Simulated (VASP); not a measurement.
Consider the following.

```
TiSe2
1.0
    1.72371    -2.98555     0.00000
    1.72371     2.98555     0.00000
    0.00000     0.00000     5.78302
Ti Se
1 2
Cartesian
  0.00000   0.00000   0.00000
  1.72371   0.99519   1.53463
  1.72371  -0.99519   4.24839
```

Computed with LDA (Ceperley-Alder, Perdew-Zunger), VASP's LDA PAW potentials (set 64) (plane waves; VASP 6.6.1). Settings: 520 eV cut-off, 11×11×6 Γ-centred mesh, tetrahedra with Blöchl corrections, potentials Ti_sv Se.

### Question
Tabulate the total density of states (states/eV per cell) against energy (eV; zero at the valence-band maximum or, without a gap, the Fermi level).

### Answer

```
E (eV) | DOS (states/eV)
    -9.96 |  0.00
    -9.65 |  0.00
    -9.23 |  0.00
    -8.91 |  0.00
    -8.60 |  0.00
    -8.28 |  0.00
    -7.86 |  0.00
    -7.55 |  0.00
    -7.23 |  0.00
    -6.81 |  0.00
    -6.50 |  0.00
    -6.18 |  0.00
    -5.87 |  0.00
    -5.45 | ##### 0.98
    -5.13 | ######## 1.51
    -4.82 | ################## 3.51
    -4.40 | ########## 1.83
    -4.09 | ######### 1.67
    -3.77 | ##### 0.87
    -3.46 | ########## 1.88
    -3.04 | ############### 2.92
    -2.72 | ################## 3.54
    -2.41 | ################### 3.59
    -2.09 | ############### 2.97
    -1.67 | ############## 2.62
    -1.36 | ############# 2.43
    -1.04 | ######### 1.70
    -0.62 | #### 0.85
    -0.31 | ## 0.48
     0.01 | ##### 0.90
     0.32 | ######### 1.81
     0.74 | ########### 2.09
     1.05 | ###### 1.21
     1.37 | ##################### 4.03
     1.79 | ############################## 5.77
     2.10 | #### 0.69
     2.42 |  0.00
```
Within 2 eV below the Fermi level the largest weight inside VASP's projection spheres is Se p, then Ti d.

The compound is TiSe2 in the 1T layered structure. It was relaxed first, which changed the volume by -9 %.
